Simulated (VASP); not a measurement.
Output of a VASP run:

File OSZICAR:
```
...
DAV:   1    -0.225503002924E+02   -0.87971E-02   -0.74620E-01  1280   0.487E+00    0.697E-01
DAV:   2    -0.225507373804E+02   -0.43709E-03   -0.33412E-02  1432   0.116E+00    0.293E-01
DAV:   3    -0.225504889150E+02    0.24847E-03   -0.10033E-03  2056   0.212E-01    0.182E-01
DAV:   4    -0.225503940096E+02    0.94905E-04   -0.80240E-04  1464   0.172E-01    0.374E-02
DAV:   5    -0.225503871870E+02    0.68226E-05   -0.63639E-05  1624   0.527E-02    0.184E-02
DAV:   6    -0.225503846289E+02    0.25581E-05   -0.27515E-05  1488   0.295E-02    0.932E-03
DAV:   7    -0.225503848465E+02   -0.21757E-06   -0.29009E-06  1728   0.111E-02    0.160E-03
DAV:   8    -0.225503848251E+02    0.21328E-07   -0.12039E-07   992   0.242E-03
   2 F= -.22550385E+02 E0= -.22550385E+02  d E =-.888154E-02
       N       E                     dE             d eps       ncg     rms          rms(c)
DAV:   1    -0.225543664666E+02   -0.39816E-02   -0.10858E+00  1280   0.588E+00    0.854E-01
DAV:   2    -0.225549452052E+02   -0.57874E-03   -0.48346E-02  1416   0.140E+00    0.360E-01
DAV:   3    -0.225545760655E+02    0.36914E-03   -0.14829E-03  2064   0.256E-01    0.225E-01
DAV:   4    -0.225544359809E+02    0.14008E-03   -0.11862E-03  1440   0.210E-01    0.452E-02
DAV:   5    -0.225544257621E+02    0.10219E-04   -0.94313E-05  1592   0.644E-02    0.225E-02
DAV:   6    -0.225544220815E+02    0.36806E-05   -0.41352E-05  1480   0.363E-02    0.114E-02
DAV:   7    -0.225544223376E+02   -0.25611E-06   -0.44379E-06  1648   0.137E-02    0.194E-03
DAV:   8    -0.225544223212E+02    0.16379E-07   -0.19973E-07  1120   0.308E-03
   3 F= -.22554422E+02 E0= -.22554422E+02  d E =-.129190E-01
       N       E                     dE             d eps       ncg     rms          rms(c)
DAV:   1    -0.225635215474E+02   -0.90992E-02   -0.39937E-01  1280   0.502E+00    0.522E-01
DAV:   2    -0.225573287359E+02    0.61928E-02   -0.25768E-02  1472   0.106E+00    0.263E-01
DAV:   3    -0.225564133890E+02    0.91535E-03   -0.22163E-03  1768   0.318E-01    0.108E-01
DAV:   4    -0.225561715738E+02    0.24182E-03   -0.59288E-04  1776   0.175E-01    0.350E-02
DAV:   5    -0.225561606919E+02    0.10882E-04   -0.69809E-05  1760   0.533E-02    0.161E-02
DAV:   6    -0.225561623157E+02   -0.16238E-05   -0.78967E-06  1648   0.182E-02    0.720E-03
DAV:   7    -0.225561629700E+02   -0.65426E-06   -0.18541E-06  1544   0.889E-03    0.260E-03
DAV:   8    -0.225561631160E+02   -0.14600E-06   -0.17874E-07  1416   0.314E-03    0.123E-03
DAV:   9    -0.225561631190E+02   -0.30552E-08   -0.81835E-08   776   0.167E-03
   4 F= -.22556163E+02 E0= -.22556163E+02  d E =-.174080E-02
       N       E                     dE             d eps       ncg     rms          rms(c)
DAV:   1    -0.225607097090E+02   -0.45466E-02   -0.22489E-01  1280   0.377E+00    0.391E-01
DAV:   2    -0.225572075743E+02    0.35021E-02   -0.14628E-02  1488   0.800E-01    0.198E-01
DAV:   3    -0.225566915445E+02    0.51603E-03   -0.12277E-03  1744   0.237E-01    0.809E-02
DAV:   4    -0.225565538663E+02    0.13768E-03   -0.33371E-04  1776   0.132E-01    0.263E-02
DAV:   5    -0.225565478837E+02    0.59826E-05   -0.38641E-05  1784   0.399E-02    0.120E-02
DAV:   6    -0.225565487659E+02   -0.88218E-06   -0.42846E-06  1648   0.134E-02    0.545E-03
DAV:   7    -0.225565491505E+02   -0.38461E-06   -0.10673E-06  1528   0.672E-03    0.193E-03
DAV:   8    -0.225565492265E+02   -0.75963E-07   -0.91708E-08   944   0.232E-03
   5 F= -.22556549E+02 E0= -.22556549E+02  d E =-.212691E-02
```

### OUTCAR
```
------------------------ aborting loop because EDIFF is reached ----------------------------------------
  FORCE on cell =-STRESS in cart. coord.  units (eV):
  Direction    XX          YY          ZZ          XY          YZ          ZX
  --------------------------------------------------------------------------------------
  Total       -0.1903911     -0.1903911     -0.1962954     -0.0000000      0.0000000      0.0000000
  in kB       -4.4194345     -4.4194346     -4.5564881     -0.0000000      0.0000000      0.0000000
  external PRESSURE =      -4.4651191 kB  Pullay stress =       0.0000000 kB
  volume of cell :       69.02
      direct lattice vectors                 reciprocal lattice vectors
     1.818398117 -3.149557946 -0.000000000     0.274967289 -0.158752437 -0.000000000
     1.818398117  3.149557946  0.000000000     0.274967289  0.158752437  0.000000000
    -0.000000000 -0.000000000  6.025900291     0.000000000 -0.000000000  0.165950306
 POSITION                                       TOTAL-FORCE (eV/Angst)
 -----------------------------------------------------------------------------------
      0.00000     -0.00000     -0.00000        -0.000000     -0.000000      0.000000
      1.81840      1.04985      1.45180        -0.000000      0.000000     -0.009183
      1.81840     -1.04985      4.57410         0.000000     -0.000000      0.009183
 -----------------------------------------------------------------------------------
    total drift:                                0.000000     -0.000000      0.000000
  FREE ENERGIE OF THE ION-ELECTRON SYSTEM (eV)
  ---------------------------------------------------
  free  energy   TOTEN  =       -22.5565492265 eV

  energy  without entropy=      -22.5565492265  energy(sigma->0) =      -22.55654923

 reached required accuracy - stopping structural energy minimisation
```
(Selected blocks of OUTCAR.)

File POSCAR:
```
ZrS2
1
    1.8329695576    -3.1747964242     0.0000000000
    1.8329695576     3.1747964242    -0.0000000000
    0.0000000000     0.0000000000     5.9304736782
Zr S
1 2
Direct
  0.0000000000   0.0000000000   0.0000000000
  0.3333330000   0.6666670000   0.2473376072
  0.6666670000   0.3333330000   0.7526623928
```

### Question
Reconstruct the remaining input files.

### Answer
Several could match; the one computed here: the input of the run itself, PBEsol GGA, plane waves, VASP's PBE PAW potentials (set 64).

INCAR:
```
EDIFF = 1E-7   # SCF stop (eV)
IBRION = 2
LASPH = .TRUE.   # aspherical one-centre terms
NSW = 30
PREC = Accurate
GGA = PS   # PBEsol
ISMEAR = 0   # Gaussian
LMAXMIX = 4
SYSTEM = ZrS2
ALGO = Normal
NELM = 100
EDIFFG = -0.01
LCHARG = .FALSE.
LREAL = .FALSE.
ENCUT = 520   # plane-wave cut-off (eV)
LWAVE = .FALSE.
SIGMA = 0.05   # width (eV)
ISIF = 4   # ions and shape, fixed volume
```

**KPOINTS**
```
Automatic mesh
0
Gamma
 8 8 5
0 0 0
```

POTCAR, in this order: Zr_sv S (PBE.64 set). Program: vasp_std.

Without a dispersion term in the relaxation, distances and binding between the weakly bound layers, chains or molecules are unreliable, and so is what depends on them.

The compound is ZrS2 in the 1T layered structure. This cell is one point of a volume scan, at 1.03 of the reference volume. Symmetry was kept, so distortions that lower it aren't found.
